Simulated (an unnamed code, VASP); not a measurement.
# Cross-check of TeWSe between VASP and the unnamed code, part 3 of 3

One calculation is typed for both programs; each brings its own data sets. How far apart do they land? The cell is taken from a series of runs on this material, whose earlier steps may have relaxed, scaled, displaced or heated it; both programs get it as it stands.

VASP 6.6.1 and the unnamed code.

So far: VASP: zone-centre phonons, PBEsol, pair 1; the unnamed code: zone-centre phonons, PBEsol, pair 1; Differences; the unnamed code: zone-centre phonons, PBEsol, pair 2; VASP: zone-centre phonons, PBEsol, pair 2; Comparison.

**8. VASP: zone-centre phonons, PBEsol, pair 3**

Level of this step: PBEsol, no spin polarisation; plane waves and PAW (W, Se, Te) (VASP).

Second derivatives magnify differences that forces hide, and they need a tight electronic threshold.

INCAR reads:

```
SYSTEM = TeWSe
PREC = Accurate
ENCUT = 600
EDIFF = 1E-08
NELM = 120
ISMEAR = 0
SIGMA = 0.01
LREAL = .FALSE.
ALGO = Normal
GGA = PS
NBANDS = 15
LASPH = .TRUE.
LORBIT = 11
LWAVE = .FALSE.
LCHARG = .FALSE.
ISIF = 2
IBRION = 8
GGA_COMPAT = .FALSE.
EFERMI = MIDGAP
NELMDL = -8
KPAR = 2
```

POSCAR reads:

```
TeWSe
1.0
    3.4151433385      0.0000000000      0.0000000000
   -1.7075716692      2.9283177116      0.0000000000
    0.0000000000      0.0000000000     30.4000000000
W Se Te
1 1 1
Direct
    0.3328218804      0.6656437608      0.3305791528
    0.6669395847      0.3338791695      0.3836182831
    0.6669052015      0.3338104030      0.2693551957
```

KPOINTS reads:

```
Automatic mesh
0
Gamma
9 9 1
0 0 0
```

The projector-augmented-wave data sets are W, Se and Te (PBE family, release 64).

Command:

```bash
> mpirun -np 2 vasp_std
```

Numbers of over 12 decimals in the logs are rounded to 6 here.

Output:

```text
[... set-up lines as in an earlier step ...]
 entering main loop
       N       E                     dE             d eps       ncg     rms          rms(c)
DAV:   1     0.131996671780E+03    0.13200E+03   -0.57638E+03   750   0.928E+02
DAV:   2    -0.671746516098E+01   -0.13871E+03   -0.12957E+03  1282   0.149E+02
DAV:   3    -0.226514615615E+02   -0.15934E+02   -0.15774E+02  1065   0.643E+01
DAV:   4    -0.230310568205E+02   -0.37960E+00   -0.37764E+00   947   0.129E+01
[...]
DAV:  30    -0.221069376934E+02   -0.64878E-07    0.29606E-11   648   0.110E-04    0.131E-04
DAV:  31    -0.221069377040E+02   -0.10585E-07    0.63540E-10   767   0.550E-05    0.543E-05
DAV:  32    -0.221069377083E+02   -0.42646E-08    0.71964E-10   725   0.276E-05
   1 F= -.22106938E+02 E0= -.22106938E+02  d E =0.000000E+00
 Linear response reoptimize wavefunctions to high precision
DAV:   1    -0.221069377117E+02   -0.34311E-08    0.72171E-10   655   0.169E-05
DAV:   2    -0.221069377117E+02   -0.27285E-10    0.74151E-10   788   0.550E-06
 Linear response DOF=           9
 Linear response progress:
[...]
RMM:  10    -0.355612222234E-01    0.69795E-07   -0.10249E-08  1416   0.207E-05    0.179E-05
RMM:  11    -0.355611874466E-01    0.34777E-07   -0.73217E-09  1343   0.888E-06    0.387E-06
RMM:  12    -0.355611829570E-01    0.44896E-08   -0.77725E-09  1266   0.353E-06    0.130E-06
 first order change of Fermi-energy   0.52057E-03
 force on displaced ion       3 direction 2 :  -0.000  -7.363   0.106
 Linear response progress:
  Degree of freedom:   9/  9
       N       E                     dE             d eps       ncg     rms          rms(c)
RMM:   1    -0.908546405539E-01   -0.90855E-01    0.51369E-02  1803   0.111E+00
RMM:   2    -0.899818372006E-01    0.87280E-03   -0.23018E-03  1213   0.296E-01    0.219E-01
RMM:   3    -0.897980574155E-01    0.18378E-03   -0.51649E-04  1244   0.128E-01    0.188E-01
RMM:   4    -0.897792377032E-01    0.18820E-04   -0.20572E-04  1274   0.630E-02    0.820E-02
[...]
RMM:  17    -0.897968776745E-01   -0.37536E-07   -0.13798E-07  1425   0.358E-05    0.101E-05
RMM:  18    -0.897968884781E-01   -0.10804E-07   -0.84069E-08  1382   0.156E-05    0.501E-06
RMM:  19    -0.897968896879E-01   -0.12098E-08   -0.72961E-09  1251   0.804E-06    0.226E-06
 first order change of Fermi-energy  -0.10594E+01
 force on displaced ion       3 direction 3 :   0.000   0.104 -14.042
 Linear response finished
```

Parts of OUTCAR (step 8):

```text
  Total       -0.7992563     -0.2366634     -0.1257592     -0.0000000      0.0005203      0.0000000
  in kB       -4.2120736     -1.2472142     -0.6627496     -0.0000000      0.0027420      0.0000000
  external PRESSURE =      -2.0406791 kB  Pullay stress =       0.0000000 kB

 POSITION                                       TOTAL-FORCE (eV/Angst)
 -----------------------------------------------------------------------------------
      0.00000      1.94922     10.04961         0.000000      0.000315     -0.012289
      1.70757      0.97770     11.66200        -0.000000     -0.000046     -0.027924
      1.70757      0.97750      8.18840        -0.000000     -0.000269      0.040213
 -----------------------------------------------------------------------------------
    total drift:                                0.000000      0.000056      0.000138

[... 1 part as in an earlier step ...]

[... 1 further part left out ...]
```

**9. The unnamed code: zone-centre phonons, PBEsol, pair 3**

The same cell, functional and mesh now go to the unnamed code, which takes its cutoff from its data sets.

The cell is taken from a series of runs on this material, whose earlier steps may have relaxed, scaled, displaced or heated it; both programs get it as it stands.

input.yaml reads:

```yaml
crystal:
  lattice:
    - [3.4151433385, 0.0, 0.0]
    - [-1.7075716692, 2.9283177116, 0.0]
    - [0.0, 0.0, 30.4]
  atoms:
    - { symbol: W, position: [0.3328218804, 0.6656437608, 0.3305791528] }
    - { symbol: Se, position: [0.6669395848, 0.3338791695, 0.3836182831] }
    - { symbol: Te, position: [0.6669052015, 0.333810403, 0.2693551957] }
  periodic: [true, true, false]
kpoints:
  mp_grid: { grid: [9, 9, 1] }
hamiltonian:
  xc: pbesol
  pseudopotentials: { kind: paw, paw: { folder: soft_1 }, xc_functional: pbe }
scf:
  occupations: { method: fixed }
output:
  eigenvalues: true
phonons:
  method: dfpt
```

Command:

```bash
> dft run input.yaml --threads 4 --pin off --max-ram 16384MiB --backend cpu --events-out ev --progress --plain --runs-dir out
```

Output:

```text
[...]
Crystal: 3 atoms, lattice volume = 304.019 Å³
Basis set: ecut = 420 eV, 5941 PW (Γ), exchange–correlation on 48×48×432 points (8 copies of the dense FFT grid, shifted against one another)
Bands: 28, of which v1, the nominal top of the filled ones, is band 23 counted from 1 (22 counted from 0)
Symmetry: 2 space group operations
k-points: 25 of 81 (time reversal used)
[...]
k-point 24: bands = [... 19 lower, -8.2189, -7.6453, -6.5373, -5.4427, -3.3621, -2.6747, -2.2159, -0.8228, ... 1 higher]
  ° read free of the cell's end (the report's vacuum.weakly_bound_levels)
[...]
ASR residual: 1.260e-4 → 0.000e0 eV/Å²; symmetrization residual: 6.692e-5 eV/Å²
  ASR residual per site (eV/Å²): 7.59e-5 7.41e-5 1.26e-4
  Γ frequencies (cm⁻¹): 0.00 0.00 0.00 139.59 140.04 202.53 224.69 226.05 281.73
[...]
[key lines of the parts left out:]
SCF converged after 14 iterations
Free energy (F): -22584.273364 eV
Fermi energy:    -5.010713 eV
```

Wall time 64 s (4 threads of Arm Neoverse V1, shared host); peak memory 1.2 GiB.

**10. Comparison**

What differs besides the data sets and the points named for the pairs above, as far as they apply: the data sets hold 46 valence electrons in the unnamed code (on its PAW soft_1 files) and 18 in VASP. Total energies have different zeros and are not compared.

The two programs side by side:

```tsv
quantity	unnamed code	VASP	difference
optical mode 1 (cm⁻¹)	139.6	139.5	+0.03 %
optical mode 2 (cm⁻¹)	140.0	140.0	+0.05 %
optical mode 3 (cm⁻¹)	202.5	203.7	-0.59 %
optical mode 4 (cm⁻¹)	224.7	224.9	-0.10 %
optical mode 5 (cm⁻¹)	226.1	226.3	-0.10 %
optical mode 6 (cm⁻¹)	281.7	282.3	-0.20 %
```

Modes are paired by rising frequency, not by their patterns, so a pair may set unlike modes beside each other; they are those without the splitting of longitudinal modes. Where the cell holds vacuum, a pressure given here is an average over it and none of the material.

**11. What came out**

| Quantity | Value |
| --- | --- |
| r.m.s. difference of the optical zone-centre modes, each program's sorted by frequency (zone-centre phonons, PBEsol, pair 1) | 0.58 cm⁻¹ |
| difference in optical mode 3 (zone-centre phonons, PBEsol, pair 1) | -0.6 % |
| r.m.s. difference of the optical zone-centre modes, each program's sorted by frequency (zone-centre phonons, PBEsol, pair 2) | 0.58 cm⁻¹ |
| difference in optical mode 3 (zone-centre phonons, PBEsol, pair 2) | -0.6 % |
| r.m.s. difference of the optical zone-centre modes, each program's sorted by frequency (zone-centre phonons, PBEsol, pair 3) | 0.55 cm⁻¹ |
| difference in optical mode 3 (zone-centre phonons, PBEsol, pair 3) | -0.6 % |

What this shows: The r.m.s. difference of the optical zone-centre modes, each program's sorted by frequency is 0.58 cm⁻¹ (zone-centre phonons, PBEsol, pair 1). The data sets hold unlike numbers of valence electrons (46 in the unnamed code and 18 in VASP), so part of the differences may come from the potentials. Among the rows given in per cent, the largest difference of the zone-centre phonons, PBEsol, pair 1 pair is in optical mode 3, -0.6 %. Among the rows given in per cent, the largest difference of the zone-centre phonons, PBEsol, pair 2 pair is in optical mode 3, -0.6 %. Among the rows given in per cent, the largest difference of the zone-centre phonons, PBEsol, pair 3 pair is in optical mode 3, -0.6 %. How closely two codes agree says nothing of how well the functional describes the real material.

[Lines on the potential files, build, host, timing and source positions are cut from VASP's logs without a mark.]

[Logs are printed without paths, hosts, clocks, repeated set-up lines and the standing remarks that a program may print on its own settings, such as how far it seeks lower states.]

[Hosts, paths, dates, database ids (printed as entryN), source tags and the programs' standing remarks are cut or masked in the printed files.]

[VASP runs that did not converge can be left out without a line of their own.]
